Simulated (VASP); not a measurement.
ZrNbO4:

```
Zr Nb O
1.0
     4.26955    0.00000    0.00000
    -2.13478    3.69754    0.00000
     0.00000    0.00000    5.26294
Zr Nb O
1 1 4
Direct
  0.00000 0.00000 0.50000
  0.00000 0.00000 0.00000
  0.33333 0.66667 0.15901
  0.66667 0.33333 0.15901
  0.66667 0.33333 0.84099
  0.33333 0.66667 0.84099
```

The cell was built by a generator and needn't be a form met in nature.

- Program: VASP 6.6.1
- Task: relaxation of cell and atoms
- Functional: PBE
- Potentials or basis: VASP PAW PBE potentials, release 64 (Zr_sv, Nb_sv, O)
- Cutoff: 520 eV
- k mesh: 4 × 4 × 3
- Occupations: gaussian, width 0.15 eV
- Spin: no spin polarisation

At the start: pressure -15.0 GPa; volume 13.85 Å³/atom.

Question: Where does the relaxation end?

Answer: Over 16 steps the energy falls by 1384.1 meV/atom and the volume is 9.81 Å³/atom (-29.2 %); space group P6/mmm (No. 191, to 0.05 Å).

The path:
```tsv
step	energy change (eV)	largest force (eV/Å)	pressure (GPa)	volume (Å³)
1	0.0000	2.2863	-14.99	83.09
2	-5.3055	3.6130	-12.11	67.79
3	66.8424	1.2038	955.26	27.87
4	-6.3353	2.9718	-7.88	64.22
5	-6.5822	2.4995	1.99	60.95
6	-7.6867	0.5375	12.78	56.45
7	-7.7689	0.2425	15.66	55.83
8	-7.3418	0.8696	-4.94	61.05
9	-8.2323	0.1169	3.44	58.04
10	-8.2926	0.1296	3.29	58.08
11	-8.2963	0.0617	-2.59	59.58
12	-8.3036	0.0969	-0.53	58.89
13	-8.3035	0.0992	-0.30	58.80
14	-8.3032	0.1019	0.23	58.74
15	-8.3034	0.1000	0.60	58.78
16	-8.3044	0.0564	0.07	58.86
```

Final structure:
```xyz
6
Lattice="3.5889 0.0000 0.0000 -1.7944 3.1081 0.0000 0.0000 0.0000 5.2770" Properties=species:S:1:pos:R:3 pbc="T T T"
Zr    0.0000    0.0000    2.6385
Nb    0.0000    0.0000    5.2770
O     0.0000    2.0720    1.2673
O     1.7944    1.0360    1.2673
O     1.7944    1.0360    4.0097
O     0.0000    2.0720    4.0097
```

Caveat: the k mesh is coarse (spacing up to 0.42 Å⁻¹), so the values aren't converged; the volume moved by over 15 % at a fixed basis, so the end points are rough; an odd number of electrons without spin polarisation forces a metal; a magnetic or distorted state may lie lower.

The PBE cell relaxation behind this (6 atoms in its input) took 3 min of wall time on one MPI rank of Intel Xeon Platinum 8488C (Sapphire Rapids). Command: `mpirun -np 1 vasp_std > vasp.out`. The host was shared, so the time is rough.
